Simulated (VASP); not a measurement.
# VInO3 (Pm-3m) in VASP: single point with r2SCAN

Aim: the single point of VInO3 with r2SCAN.

Everything below comes from runs of VASP 6.6.1. Logs are shortened: lines on timing, memory, paths and dates and some standing lists are left out, and cuts for length are marked.

### Step 1. Starting point

The structure is cubic, space group Pm-3m (No. 221). The conventional cell has a = 3.688 Å, b = 3.688 Å, c = 3.688 Å, α = 90.00°, β = 90.00°, γ = 90.00°. In (site symmetry m-3m) has 12 O at 2.61 Å as nearest neighbours. Around V (site symmetry m-3m) lie 6 O at 1.84 Å. Around O (site symmetry 4/mmm) lie 2 V at 1.84 Å.

The cell was built by a generator and needn't be a form met in nature.

### Step 2. Single point, r2SCAN

File POSCAR:

```
VInO3
1.0
    3.6877940000      0.0000000000      0.0000000000
    0.0000000000      3.6877940000      0.0000000000
    0.0000000000      0.0000000000      3.6877940000
In V O
1 1 3
Direct
    0.5000000000      0.5000000000      0.5000000000
    0.0000000000      0.0000000000      0.0000000000
    0.5000000000      0.0000000000      0.0000000000
    0.0000000000      0.5000000000      0.0000000000
    0.0000000000      0.0000000000      0.5000000000
```

File INCAR.step1:

```
PREC = Accurate ; ENCUT = 520
ISMEAR = -1 ; SIGMA = 0.1
LREAL = False ; LASPH = True
NELM = 80 ; NBANDS = 30
GGA = PE ; ALGO = Normal
EDIFF = 1E-4 ; LWAVE = True
LCHARG = False
```

File INCAR.step2:

```
PREC = Accurate ; ENCUT = 520
EDIFF = 1E-7 ; ISMEAR = -1
SIGMA = 0.1 ; LREAL = False
LASPH = True ; NELM = 80
ALGO = Normal ; ISIF = 2
LWAVE = False ; LCHARG = False
METAGGA = R2SCAN ; LMIXTAU = True
NBANDS = 30 ; ISTART = 1
```

File KPOINTS:

```
Automatic mesh
0
Gamma
  9 9 9
```

Potentials or basis: VASP PAW PBE potentials, release 64 (In_d, V_sv, O).

Command:

```console
$ cat potpaw_PBE.64/In_d/POTCAR potpaw_PBE.64/V_sv/POTCAR potpaw_PBE.64/O/POTCAR > POTCAR
$ cp INCAR.step1 INCAR
$ mpirun -np 1 vasp_std > vasp.out
$ cp INCAR.step2 INCAR
$ mpirun -np 1 vasp_std > vasp.out
```

OUTCAR:

```text
PREC = Accurate
   ENCUT = 520
   EDIFF = 1E-7
   ISMEAR = -1
   LREAL = False
   LASPH = True
   NELM = 80
   ISIF = 2
   METAGGA = R2SCAN
   ISTART = 1

 ion  position               nearest neighbor table
   1  0.500  0.500  0.500-   3 2.61   4 2.61   5 2.61   3 2.61   4 2.61   3 2.61   5 2.61   3 2.61
                             4 2.61   5 2.61   4 2.61   5 2.61   2 3.19   2 3.19   2 3.19   2 3.19
   2  0.000  0.000  0.000-   3 1.84   4 1.84   5 1.84   5 1.84   4 1.84   3 1.84   1 3.19   1 3.19
                             1 3.19   1 3.19   1 3.19   1 3.19   1 3.19   1 3.19
   3  0.500  0.000  0.000-   2 1.84   2 1.84   1 2.61   1 2.61   1 2.61   1 2.61
   4  0.000  0.500  0.000-   2 1.84   2 1.84   1 2.61   1 2.61   1 2.61   1 2.61
   5  0.000  0.000  0.500-   2 1.84   2 1.84   1 2.61   1 2.61   1 2.61   1 2.61

  LATTYP: Found a simple cubic cell.
 ALAT       =     3.6877940000

  Lattice vectors:

 A1 = (   3.6877940000,   0.0000000000,   0.0000000000)
 A2 = (   0.0000000000,   3.6877940000,   0.0000000000)
 A3 = (   0.0000000000,   0.0000000000,   3.6877940000)

Analysis of symmetry for initial positions (statically):
=====================================================================
 Subroutine PRICEL returns:
 Original cell was already a primitive cell.

 Routine SETGRP: Setting up the symmetry group for a
 simple cubic supercell.

 Subroutine GETGRP returns: Found 48 space group operations
 (whereof 48 operations were pure point group operations)
 out of a pool of 48 trial point group operations.

The static configuration has the point symmetry O_h .

Analysis of symmetry for dynamics (positions and initial velocities):
=====================================================================
 Subroutine PRICEL returns:
 Original cell was already a primitive cell.

 Routine SETGRP: Setting up the symmetry group for a
 simple cubic supercell.

 Subroutine GETGRP returns: Found 48 space group operations
 (whereof 48 operations were pure point group operations)
 out of a pool of 48 trial point group operations.

The dynamic configuration has the point symmetry O_h .

 Subroutine INISYM returns: Found 48 space group operations
 (whereof 48 operations are pure point group operations),
 and found     1 'primitive' translations

----------------------------------------------------------------------------------------

                                     Primitive cell

  volume of cell :      50.1534

  direct lattice vectors                    reciprocal lattice vectors
     3.687794000  0.000000000  0.000000000     0.271164821  0.000000000  0.000000000
     0.000000000  3.687794000  0.000000000     0.000000000  0.271164821  0.000000000
     0.000000000  0.000000000  3.687794000     0.000000000  0.000000000  0.271164821

  length of vectors
     3.687794000  3.687794000  3.687794000     0.271164821  0.271164821  0.271164821

  position of ions in fractional coordinates (direct lattice)
     0.500000000  0.500000000  0.500000000
     0.000000000  0.000000000  0.000000000
     0.500000000  0.000000000  0.000000000
     0.000000000  0.500000000  0.000000000
     0.000000000  0.000000000  0.500000000

  ion indices of the primitive-cell ions
   primitive index   ion index
                 1           1
                 2           2
                 3           3
                 4           4
                 5           5

----------------------------------------------------------------------------------------

 KPOINTS: Automatic mesh

Automatic generation of k-mesh.
 Grid dimensions read from file:
 generate k-points for:    9    9    9

 Generating k-lattice:

  Cartesian coordinates                     Fractional coordinates (reciprocal lattice)
     0.030129425  0.000000000  0.000000000     0.111111111  0.000000000  0.000000000
     0.000000000  0.030129425  0.000000000     0.000000000  0.111111111  0.000000000
     0.000000000  0.000000000  0.030129425     0.000000000  0.000000000  0.111111111

  Length of vectors
     0.030129425  0.030129425  0.030129425

  Shift w.r.t. Gamma in fractional coordinates (k-lattice)
     0.000000000  0.000000000  0.000000000

 Subroutine IBZKPT returns following result:
 ===========================================

 Found     35 irreducible k-points:

 Following reciprocal coordinates:
            Coordinates               Weight
  0.000000  0.000000  0.000000      1.000000
  0.111111  0.000000  0.000000      6.000000
  0.222222  0.000000  0.000000      6.000000
  0.333333  0.000000  0.000000      6.000000
  0.444444  0.000000  0.000000      6.000000
  0.111111  0.111111  0.000000     12.000000
[... 16 lines left out ...]
  0.333333  0.333333  0.111111     24.000000
  0.444444  0.333333  0.111111     48.000000
 [... further k-points ...]
   k-points           NKPTS =     35   k-points in BZ     NKDIM =     35   number of bands    NBANDS=     30
   number of dos      NEDOS =    301   number of ions     NIONS =      5
   total plane-waves  NPLWV =  21952
   dimension x,y,z NGX =    28 NGY =   28 NGZ =   28
   dimension x,y,z NGXF=    56 NGYF=   56 NGZF=   56
   ions per type =               1   1   3
   NGX,Y,Z   is equivalent  to a cutoff of  12.62, 12.62, 12.62 a.u.
   NGXF,Y,Z  is equivalent  to a cutoff of  25.24, 25.24, 25.24 a.u.
 SYSTEM =  unknown system
   PREC   = accura    normal or accurate (medium, high low for compatibility)
   ISTART =      1    job   : 0-new  1-cont  2-samecut
   ICHARG =      0    charge: 1-file 2-atom 10-const
   ISPIN  =      1    spin polarized calculation?
   LNONCOLLINEAR =      F non collinear calculations
   LSORBIT =      F    spin-orbit coupling
   LASPH  =      T    aspherical Exc in radial PAW
   ENCUT  =  520.0 eV  38.22 Ry    6.18 a.u.   6.86  6.86  6.86*2*pi/ulx,y,z
   NELM   =     80;   NELMIN=  2; NELMDL=  0     # of ELM steps
   EDIFF  = 0.1E-06   stopping-criterion for ELM
   LREAL  =      F    real-space projection
   EDIFFG = 0.1E-05   stopping-criterion for IOM
   NSW    =      0    number of steps for IOM
   IBRION =     -1    ionic relax: 0-MD 1-quasi-New 2-CG
   NFREE  =      0    steps in history (QN), initial steepest desc. (CG)
   ISIF   =      2    stress and relaxation
   ISYM   =      2    0-nonsym 1-usesym 2-fastsym
   POTIM  = 0.5000    time-step for ionic-motion
   TEBEG  =    0.0;   TEEND  =   0.0 temperature during run
   PSTRESS=    0.0 pullay stress
   NELECT =      44.0000    total number of electrons
   NUPDOWN=      -1.0000    fix difference up-down
   EMIN   =  10.00;   EMAX   =-10.00  energy-range for DOS
   EFERMI =   0.00;   METHOD = LEGACY
   ISMEAR =    -1;   SIGMA  =   0.10  broadening in eV -4-tet -1-fermi 0-gaus
   EFERMI_NEDOS =   21; number of points for ismear=-14 and -15
   IALGO  =     38    algorithm
   IMIX   =      4    mixing-type and parameters
     AMIX     =   0.40;   BMIX     =  1.00
     AMIX_MAG =   1.60;   BMIX_MAG =  1.00
  volume/ion in A,a.u.               =      10.03        67.69
  Fermi-wavevector in a.u.,A,eV,Ry     =   1.567205  2.961588 33.417687  2.456131
  Thomas-Fermi vector in A             =   2.669419
   LORBIT       =      0    0 simple, 1 ext, 2 COOP (PROOUT), +10 PAW based schemes
   METAGGA = R2SCAN    functional components
   LHFCALC =     F    Hartree Fock is set to
   AEXX    =    0.0000 exact exchange contribution
   IVDW    =     0    specifies the selected vdW correction
   LEPSILON=     F    determine dielectric tensor
   LRPA    =     F    only Hartree local field effects (RPA)
 non-spin polarized calculation
  energy-cutoff  :      520.00
  volume of cell :       50.15
 maximum number of plane-waves:      1366
 NGX is ok and might be reduce to    28
   NGX = 13   NGY = 13   NGZ = 13

 number of electron      44.0000020 magnetization

 Free energy of the ion-electron system (eV)
  ---------------------------------------------------
  ext. energy  EPLUGINS =         0.00000000
  ---------------------------------------------------
  free energy    TOTEN  =       -63.73453163 eV

  energy without entropy =      -63.65514732  energy(sigma->0) =      -63.69483948

 E-fermi :   9.6466     XC(G=0): -13.2227

 val. band max:        9.6225241252   @ k =   0.3333   0.2222   0.0000
 cond. band min:       9.6855673064   @ k =   0.3333   0.1111   0.1111
 fundamental gap:      0.0630431812
 Fermi energy:         9.6466323058

 k-point     1 :       0.0000    0.0000    0.0000
  band No.  band energies     occupation
      1     -58.8480      2.00000
      2     -31.6254      2.00000
      3     -31.6254      2.00000
      4     -31.6254      2.00000
      5     -12.6194      2.00000
      6     -11.0250      2.00000
[... 22 lines left out ...]
     29      19.1684      0.00000
     30      19.1684      0.00000

 k-point     2 :       0.1111    0.0000    0.0000
  band No.  band energies     occupation
      1     -58.8478      2.00000
      2     -31.6336      2.00000
      3     -31.6251      2.00000
      4     -31.6251      2.00000
      5     -12.5484      2.00000
      6     -11.0129      2.00000
[... 22 lines left out ...]
     29      18.9513      0.00000
     30      18.9513      0.00000

 k-point     3 :       0.2222    0.0000    0.0000
  band No.  band energies     occupation
      1     -58.8473      2.00000
      2     -31.6542      2.00000
      3     -31.6242      2.00000
      4     -31.6242      2.00000
      5     -12.3652      2.00000
      6     -10.9820      2.00000
[... 22 lines left out ...]
     29      18.4435      0.00000
     30      18.4435      0.00000

 k-point     4 :       0.3333    0.0000    0.0000
  band No.  band energies     occupation
      1     -58.8468      2.00000
      2     -31.6775      2.00000
      3     -31.6232      2.00000
      4     -31.6232      2.00000
      5     -12.1505      2.00000
      6     -10.9463      2.00000
[... 22 lines left out ...]
     29      17.9196      0.00000
     30      17.9196      0.00000

 k-point     5 :       0.4444    0.0000    0.0000
  band No.  band energies     occupation
      1     -58.8464      2.00000
      2     -31.6926      2.00000
      3     -31.6226      2.00000
      4     -31.6226      2.00000
      5     -12.0073      2.00000
      6     -10.9223      2.00000
[... 22 lines left out ...]
     29      17.6002      0.00000
     30      17.6002      0.00000
[... 526 lines left out ...]
     29      16.3523      0.00000
     30      17.2872      0.00000

 k-point    22 :       0.4444    0.2222    0.1111
  band No.  band energies     occupation
      1     -58.8456      2.00000
      2     -31.6906      2.00000
      3     -31.6506      2.00000
      4     -31.6293      2.00000
      5     -11.6980      2.00000
      6     -10.8476      2.00000
[... 22 lines left out ...]
     29      16.0709      0.00000
     30      17.2608      0.00000

 k-point    23 :       0.3333    0.3333    0.1111
  band No.  band energies     occupation
      1     -58.8454      2.00000
      2     -31.6746      2.00000
      3     -31.6742      2.00000
      4     -31.6290      2.00000
      5     -11.6401      2.00000
      6     -10.8013      2.00000
[... 22 lines left out ...]
     29      16.1052      0.00000
     30      16.8533      0.00000

 k-point    24 :       0.4444    0.3333    0.1111
  band No.  band energies     occupation
      1     -58.8450      2.00000
      2     -31.6894      2.00000
      3     -31.6736      2.00000
      4     -31.6283      2.00000
      5     -11.5299      2.00000
      6     -10.7518      2.00000
[... 22 lines left out ...]
     29      15.8072      0.00000
     30      16.7342      0.00000

 [... further k-points ...]
[... 5 lines left out ...]
  --------------------------------------------------------------------------------------
  -------------------------------------------------------------------------------------
  Total        8.0981486      8.0981486      8.0981486     -0.0000000     -0.0000000      0.0000000
  in kB      258.6999601    258.6999601    258.6999601     -0.0000000     -0.0000000      0.0000000
  external PRESSURE =     258.6999601 kB  Pullay stress =       0.0000000 kB

 VOLUME and BASIS-vectors are now :
 -----------------------------------------------------------------------------
  energy-cutoff  :      520.00
  volume of cell :       50.15
      direct lattice vectors                 reciprocal lattice vectors
     3.687794000  0.000000000  0.000000000     0.271164821  0.000000000  0.000000000
     0.000000000  3.687794000  0.000000000     0.000000000  0.271164821  0.000000000
     0.000000000  0.000000000  3.687794000     0.000000000  0.000000000  0.271164821

 POSITION                                       TOTAL-FORCE (eV/Angst)
 -----------------------------------------------------------------------------------
      1.84390      1.84390      1.84390         0.000000      0.000000      0.000000
      0.00000      0.00000      0.00000         0.000000      0.000000      0.000000
      1.84390      0.00000      0.00000         0.000000      0.000000      0.000000
      0.00000      1.84390      0.00000         0.000000      0.000000      0.000000
      0.00000      0.00000      1.84390         0.000000      0.000000      0.000000
 -----------------------------------------------------------------------------------
    total drift:                                0.000000      0.000000     -0.000000

  FREE ENERGIE OF THE ION-ELECTRON SYSTEM (eV)
  ---------------------------------------------------
  free  energy   TOTEN  =       -63.7345316260 eV

  energy  without entropy=      -63.6551473249  energy(sigma->0) =      -63.69483948
```

It took 1.9 min on 1 thread of Intel Xeon Platinum 8488C (Sapphire Rapids), shared host; peak memory 0.19 GiB.

What came out:

| Property | Result |
| --- | --- |
| Free energy | -63.7345 eV |
| Pressure | 25.9 GPa |
| Band gap on the k mesh | none (metal or under the smearing width) |

Levels at points of the mesh, in eV from the Fermi level:
```
           k point  band 18  band 19  band 20  band 21  band 22  band 23  band 24  band 25  band 26  band 27
(0.00, 0.00, 0.00)    -4.09    -3.31    -3.31    -3.31    -3.06    -0.85    -0.85    -0.85     1.86     1.86
```

Caveat: so large a pressure means that the cell lies far from this level's equilibrium, or that cutoff or potentials fall short; the potentials were made for another functional, which shifts forces and pressure; the run has no spin polarisation; semilocal functionals often make such compounds metallic where correlation or magnetic order opens a gap, which also shifts bond lengths. With open d or f shells a metallic result of r2SCAN can be an artefact of self-interaction; +U or a hybrid may open a gap.
